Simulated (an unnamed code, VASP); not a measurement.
# W (W wire along [110], 5 atoms a period) in two plane-wave programs

Aim: how closely do two programs agree when they are given the same cell, functional and k mesh? Of the first pair: The structure shown is the start of the unnamed-code relaxation below; VASP solves that cell, so the two are compared at the walk's first step.

Main program and level: unnamed code; plane waves, with VASP 6.6.1 beside it; PBE.

### 1. The structure

The cell holds 5 atoms: 5 W. Its edges and angles: a = 9.970 Å, b = 11.283 Å, c = 4.483 Å, α = 90.0°, β = 90.0°, γ = 90.0°. Vacuum lies along a and b. The structure's axis is c.

### 2. The unnamed code: relaxation, PBE

The unnamed code runs on its default PAW (the set named soft_2) files.

The two programs are compared at the cell with which this relaxation starts, whose forces are those of its first step.

The input, input.yaml:

```yaml
crystal:
  lattice:
    - [9.97, 0.0, 0.0]
    - [0.0, 11.283, 0.0]
    - [0.0, 0.0, 4.4830569927]
  atoms:
    - { symbol: W, position: [0.5, 0.500002526, 0.0] }
    - { symbol: W, position: [0.341023069, 0.500002526, 0.5] }
    - { symbol: W, position: [0.5, 0.301338297, 0.5] }
    - { symbol: W, position: [0.5, 0.698666755, 0.5] }
    - { symbol: W, position: [0.658976931, 0.500002526, 0.5] }
kpoints:
  mp_grid: { grid: [1, 1, 18] }
scf:
  occupations: { method: fermi_dirac, width: 0.05 }
hamiltonian:
  xc: pbe
relax:
  cell: { fix: [a, b, alpha, beta, gamma] }
  max_steps: 60
```

Command:

```sh
> dft run input.yaml --threads 8 --pin off --max-ram 16384MiB --backend cpu --events-out ev --progress --plain --runs-dir out
```

Numbers of over 12 decimals in the logs are rounded to 6 here.

Log:

```text
Engine: dft, aarch64-unknown-linux-gnu
Pseudopotentials: kind: paw
Pseudopotential: W, paw, valence charge 14, recommended cutoff 420 eV (normal), W.paw
Functional definition: PBE
  parameter kappa = 0.804
  parameter beta = 0.066725
  exchange = pbe_x(kappa = kappa, mu = beta*pi^2/3)
  correlation = pbe_c(beta = beta)
Crystal: 5 atoms, lattice volume = 504.306 Å³
Basis set: ecut = 420 eV, 9851 PW (Γ), exchange–correlation on 144×160×60 points (8 copies of the dense FFT grid, shifted against one another)
Bands: 42, of which v1, the nominal top of the filled ones, is band 35 counted from 1 (34 counted from 0)
Symmetry: 8 space group operations
Space group: Pmmm (ITA 47), of the structure as read, at distance tolerance 8.0e-5 Å
k-points: 10 of 18
Non-local potential: W, projectors of the file, l = 0: 3, l = 1: 2, l = 2: 2, l = 3: 1
PAW form: soft (Blöchl's): semilocal exchange-correlation on the pseudo side does not see the compensation charge
PAW one-centre angular grid: W, 590 points (default); XC on 64 Gauss nodes
Initial density: superposition of atomic densities (neutral atoms: chi_scale 0, normalization atom), corrected by the library's trained network
Initial wavefunctions: pseudopotential atomic-orbital guess
Functional: x = pbe(κ = 0.804, μ = 0.219515), c = pbe(β = 0.066725)
SCF iter   1: F=—  HF=-51904.642882 eV  |F-HF|=—  |Δ(HF+E_count)|=         —  Δρ=9.09e-3  dr2=4.52e-1  ethr=1.77e-3  ⟨swp⟩=7.8  Hψ=1645  notcnv=0
preconditioner: auto → LDOS  [metal: Δε(μ)=0.058 eV  Ē_g=2.635 eV  σ=0.050 eV  W_gap=0.27  n_scr=66 (ndim 8)  ℏωp=9.1 eV  f_vac=0.591  D(μ)=7.58/eV (n_scr^D=38)  β→1.0]
SCF iter   2: F=—  HF=-51904.698676 eV  |F-HF|=—  |Δ(HF+E_count)|=   5.58e-2  Δρ=1.10e-2  dr2=1.22e0  ethr=6.45e-4  ⟨swp⟩=4.3  Hψ=1104  notcnv=0  recentre
SCF iter   3: F=—  HF=-51904.581549 eV  |F-HF|=—  |Δ(HF+E_count)|=   1.17e-1  Δρ=3.34e-3  dr2=1.09e-1  ethr=6.45e-4  ⟨swp⟩=3.2  Hψ=707  notcnv=0
SCF iter   4: F=—  HF=-51904.574725 eV  |F-HF|=—  |Δ(HF+E_count)|=   6.82e-3  Δρ=1.02e-3  dr2=9.64e-3  ethr=1.56e-4  ⟨swp⟩=2.0  Hψ=558  notcnv=0
SCF iter   5: F=—  HF=-51904.574437 eV  |F-HF|=—  |Δ(HF+E_count)|=   2.88e-4  Δρ=6.30e-4  dr2=7.36e-3  ethr=1.38e-5  ⟨swp⟩=2.0  Hψ=557  notcnv=0
SCF iter   6: F=—  HF=-51904.574404 eV  |F-HF|=—  |Δ(HF+E_count)|=   3.34e-5  Δρ=1.38e-4  dr2=3.40e-4  ethr=1.05e-5  ⟨swp⟩=2.0  Hψ=462  notcnv=0
SCF iter   7: F=—  HF=-51904.574468 eV  |F-HF|=—  |Δ(HF+E_count)|=   6.36e-5  Δρ=5.17e-5  dr2=2.70e-5  ethr=4.86e-7  ⟨swp⟩=2.3  Hψ=582  notcnv=0
SCF iter   8: F=—  HF=-51904.574349 eV  |F-HF|=—  |Δ(HF+E_count)|=   1.19e-4  Δρ=2.19e-5  dr2=9.43e-6  ethr=3.86e-8  ⟨swp⟩=2.9  Hψ=696  notcnv=0
SCF iter   9: F=—  HF=-51904.574356 eV  |F-HF|=—  |Δ(HF+E_count)|=   7.18e-6  Δρ=9.77e-6  dr2=1.14e-6  ethr=1.35e-8  ⟨swp⟩=2.7  Hψ=594  notcnv=0
SCF iter  10: F=—  HF=-51904.574357 eV  |F-HF|=—  |Δ(HF+E_count)|=   7.78e-7  Δρ=3.94e-6  dr2=3.49e-7  ethr=1.63e-9  ⟨swp⟩=2.8  Hψ=578  notcnv=0
SCF iter  11: F=—  HF=-51904.574357 eV  |F-HF|=—  |Δ(HF+E_count)|=   6.66e-8  Δρ=2.28e-6  dr2=1.08e-7  ethr=4.99e-10  ⟨swp⟩=2.0  Hψ=463  notcnv=0
SCF iter  12: F=-51904.574357 eV  HF=-51904.574357 eV  |F-HF|=3.26e-9  |Δ(HF+E_count)|=   1.36e-9  Δρ=7.20e-7  dr2=7.25e-9  ethr=1.43e-10  ⟨swp⟩=5.1  Hψ=1298  notcnv=0
SCF 1 converged in 12 iterations: F = -51904.574357 eV  dr2 = 7.25e-9
  greatest PAW one-centre occupation: 1.000 electrons in one spin orbital (limit 2), on the W atom at site 0 (counted from 0), in its partial waves of l = 0
relax step   1: F+E_penalty+E_count = -51904.57435678 eV  Δ(F+E_penalty+E_count) = +0.000e0 eV  max|allowed force component| = 6.740e0 eV/Å  Δτ_max = 0.0000 Å  P = -6.969 GPa  Ω = 504.306 Å³  fix = [a, b, alpha, beta, gamma]  reactions: a -4.769, b -9.698 GPa  (12 SCF iters, dr2 threshold 1.00e-7 eV, accepted)
[...]
relax step   7: F+E_penalty+E_count = -51909.00868362 eV  Δ(F+E_penalty+E_count) = -1.939e-3 eV  max|allowed force component| = 1.742e-2 eV/Å  Δτ_max = 0.0120 Å  P = +0.014 GPa  Ω = 462.627 Å³  energy of the carried Pulay correction = +2.227e-3 eV  fix = [a, b, alpha, beta, gamma]  reactions: a +0.031, b +0.034 GPa  (13 SCF iters, accepted)
[...]
relax step   8: F+E_penalty+E_count = -51909.00867159 eV  Δ(F+E_penalty+E_count) = +1.203e-5 eV  max|allowed force component| = 2.267e-2 eV/Å  Δτ_max = 0.0031 Å  P = +0.022 GPa  Ω = 462.528 Å³  energy of the carried Pulay correction = +2.233e-3 eV  fix = [a, b, alpha, beta, gamma]  (8 SCF iters, dr2 threshold 1.90e-8 eV, rejected (line search))
[...]
relax step   9: F+E_penalty+E_count = -51909.00873255 eV  Δ(F+E_penalty+E_count) = -4.893e-5 eV  max|allowed force component| = 7.805e-4 eV/Å  Δτ_max = 0.0016 Å  P = +0.022 GPa  Ω = 462.568 Å³  energy of the carried Pulay correction = +2.231e-3 eV  fix = [a, b, alpha, beta, gamma]  reactions: a +0.048, b +0.017 GPa  (10 SCF iters, accepted)
[...]
relax step  10: F+E_penalty+E_count = -51909.00667355 eV  Δ(F+E_penalty+E_count) = +2.059e-3 eV  max|allowed force component| = 1.481e-3 eV/Å  Δτ_max = 0.0000 Å  P = +0.022 GPa  Ω = 462.568 Å³  fix = [a, b, alpha, beta, gamma]  reactions: a +0.050, b +0.019 GPa  stress off target by 2.93e-3 GPa on what of the cell is left free  SCF on the basis re-selected at this cell (its energy is not comparable with the rows above)  (7 SCF iters)
basis re-selected at this cell: Δ(F+E_penalty+E_count) = +2.059e-3 eV, ΔP = +0.000 GPa vs the last step (what re-selecting the basis moved, of the pressure what is left beyond the Pulay correction that the steps carried, after the strain that the cell walked since its last selection, with what the two solves' SCF thresholds leave and, on support functions, any second-order correction that the steps lacked; it is no m [...]
SCF converged after 7 iterations
Free energy (F): -51909.006674 eV
Harris-Foulkes:  -51909.006674 eV  (|F-HF|=5.82e-11)
Internal energy: -51908.935952 eV  (E = F + TS)
E sigma→0 (E₀):  -51908.971313 eV
Entropy (-TS):   -0.070722 eV (-14.144 meV/atom)
Fermi energy:    1.396662 eV
--- Per-component energies (eV) ---
  E_band       = -1877.148029
  E_kinetic    = 2234.497165
  E_local      = -22695.918555  (includes V_loc(G=0)·N_el)
  E_nonlocal   = 23.994646
  E_hartree    = 10180.638042
  E_xc         = -1318.956516
  E_vxc        = -1173.065153  (∫ρ·V_xc dr)
  E_paw        = -42816.251427  (= ΣΔE_a)
  E_vpaw       = -627.931987  (= ΣTr[D̂ρ^β])
  E_aug_tail   = -0.000303  (compensation charges beyond the density's cutoff)
  E_ewald      = 2483.060996
  E_smearing   = -0.070722  (= −TS)
  E_closure    = -0.000000  (closes the sum)
  Σ components = -51909.006674   (vs F -51909.006674, Δ=0.00e0)
--- Forces (eV/Å), atoms counted from 1 ---
  atom   1  W     -0.00000000     0.00000000     0.00000000
  atom   2  W     -0.00148099    -0.00000000    -0.00000000
  atom   3  W      0.00000000     0.00008911     0.00000000
  atom   4  W     -0.00000000    -0.00008911    -0.00000000
  atom   5  W      0.00148099     0.00000000     0.00000000
  max |Σ_I F_I| component: 2.17e-19 eV/Å
--- Stress (GPa, compression-positive) ---
        0.050116      -0.000000       0.000000
       -0.000000       0.019209       0.000000
        0.000000       0.000000      -0.002930
  P = ⅓ Tr σ = 0.0221 GPa (0.221 kbar)
--- Relaxed structure (9 steps of the walk, 7 accepted, 1 SCFs on fresh bases) ---
  F+E_penalty+E_count = -51909.00667355 eV   max|allowed force component| = 1.481e-3 eV/Å   (the final SCF, on the basis selected at the relaxed cell)
  cell:  # Å, volume = 462.5675 Å³
    - [9.97, 0, 0]
    - [0, 11.283, 0]
    - [0, 0, 4.112021]
  atoms:
    - { symbol: W, position: [0.5, 0.500002526, 0] }
    - { symbol: W, position: [0.347619, 0.500002526, 0.5] }
    - { symbol: W, position: [0.5, 0.333363, 0.5] }
    - { symbol: W, position: [0.5, 0.666642, 0.5] }
    - { symbol: W, position: [0.652381, 0.500002526, 0.5] }
```

Wall time 17 s (8 threads of Arm Neoverse V2, shared host); peak memory 1.2 GiB.

Reading the cycles: dr2 is the Hartree energy of the density residual (eV), the measure of convergence; HF is the Harris–Foulkes estimate of the energy, which meets the free energy F at convergence.

### 3. VASP: single point, PBE, start cell, pair 1

The same cell, functional, mesh and smearing now go to VASP, with its own data sets.

Lines of VASP's logs that name or quote its potential files are left out.

The input, INCAR:

```
SYSTEM = W
PREC = Accurate
ENCUT = 520
EDIFF = 1E-06
NELM = 120
ISMEAR = -1
SIGMA = 0.05
LREAL = .FALSE.
ALGO = Normal
GGA = PE
NBANDS = 21
LASPH = .TRUE.
LORBIT = 11
LWAVE = .FALSE.
LCHARG = .FALSE.
ISIF = 2
GGA_COMPAT = .FALSE.
KPAR = 2
```

The input, POSCAR:

```
W
1.0
    9.9700000000      0.0000000000      0.0000000000
    0.0000000000     11.2830000000      0.0000000000
    0.0000000000      0.0000000000      4.4830570000
W
5
Direct
    0.5000000000      0.5000025702      0.0000000000
    0.3410230692      0.5000025702      0.4999998885
    0.5000000000      0.3013382966      0.4999998885
    0.5000000000      0.6986667553      0.4999998885
    0.6589769308      0.5000025702      0.4999998885
```

The input, KPOINTS:

```
Automatic mesh
0
Gamma
1 1 18
0 0 0
```

Potentials, in the order of the species: W (PBE family, release 64).

Command:

```sh
> mpirun -np 2 vasp_std
```

Log:

```text
[banner, memory and clock lines left out]
running    2 mpi-ranks, on    1 nodes
 distrk:  each k-point on    1 cores,    2 groups
 distr:  one band on    1 cores,    1 groups

 POSCAR found type information on POSCAR W
 POSCAR found :  1 types and       5 ions
 LDA part: xc-table for (Slater+PW92), standard interpolation
 POSCAR, INCAR and KPOINTS ok, starting setup
 FFT: planning ... GRIDC
 FFT: planning ... GRID_SOFT
 FFT: planning ... GRID
 WAVECAR not read
 entering main loop
       N       E                     dE             d eps       ncg     rms          rms(c)
DAV:   1     0.119209751213E+03    0.11921E+03   -0.84947E+03   420   0.989E+02
DAV:   2    -0.179522376611E+02   -0.13716E+03   -0.12710E+03   696   0.139E+02
DAV:   3    -0.489911095524E+02   -0.31039E+02   -0.29541E+02   585   0.701E+01
DAV:   4    -0.518269832486E+02   -0.28359E+01   -0.27081E+01   752   0.199E+01
DAV:   5    -0.519875400165E+02   -0.16056E+00   -0.15760E+00   688   0.432E+00    0.241E+01
DAV:   6    -0.486088090704E+02    0.33787E+01   -0.43488E+01   760   0.213E+01    0.138E+01
DAV:   7    -0.508047485201E+02   -0.21959E+01   -0.70640E+01   752   0.290E+01    0.155E+01
DAV:   8    -0.464362788082E+02    0.43685E+01   -0.36820E+01   760   0.188E+01    0.691E+00
DAV:   9    -0.452848151186E+02    0.11515E+01   -0.63006E+00   760   0.944E+00    0.238E+00
DAV:  10    -0.452581673618E+02    0.26648E-01   -0.23118E-01   680   0.240E+00    0.177E+00
DAV:  11    -0.452238939085E+02    0.34273E-01   -0.12266E-01   736   0.156E+00    0.998E-01
DAV:  12    -0.452132210487E+02    0.10673E-01   -0.50404E-02   768   0.885E-01    0.419E-01
DAV:  13    -0.452148665565E+02   -0.16455E-02   -0.53522E-03   720   0.337E-01    0.288E-01
DAV:  14    -0.452164570882E+02   -0.15905E-02   -0.67667E-03   720   0.312E-01    0.972E-02
DAV:  15    -0.452168089538E+02   -0.35187E-03   -0.41144E-04   720   0.967E-02    0.646E-02
DAV:  16    -0.452174869685E+02   -0.67801E-03   -0.45162E-04   648   0.976E-02    0.293E-02
DAV:  17    -0.452178376876E+02   -0.35072E-03   -0.17628E-04   672   0.709E-02    0.278E-02
DAV:  18    -0.452180059520E+02   -0.16826E-03   -0.81376E-05   672   0.503E-02    0.986E-03
DAV:  19    -0.452181059212E+02   -0.99969E-04   -0.20903E-05   536   0.273E-02    0.570E-03
DAV:  20    -0.452181332834E+02   -0.27362E-04   -0.11513E-05   712   0.134E-02    0.482E-03
DAV:  21    -0.452181421079E+02   -0.88246E-05   -0.98643E-06   656   0.118E-02    0.293E-03
DAV:  22    -0.452181424929E+02   -0.38494E-06   -0.18353E-06   456   0.615E-03
   1 F= -.45218142E+02 E0= -.45171859E+02  d E =-.925669E-01
```

(Continued in part 2 of 2.)

[Lines on the potential files, build, host, timing and source positions are cut from VASP's logs without a mark.]

[Logs are printed without paths, hosts, clocks, repeated set-up lines and the standing remarks that a program may print on its own settings, such as how far it seeks lower states.]

[Hosts, paths, dates, database ids (printed as entryN), source tags and the programs' standing remarks are cut or masked in the printed files.]

[VASP runs that did not converge can be left out without a line of their own.]
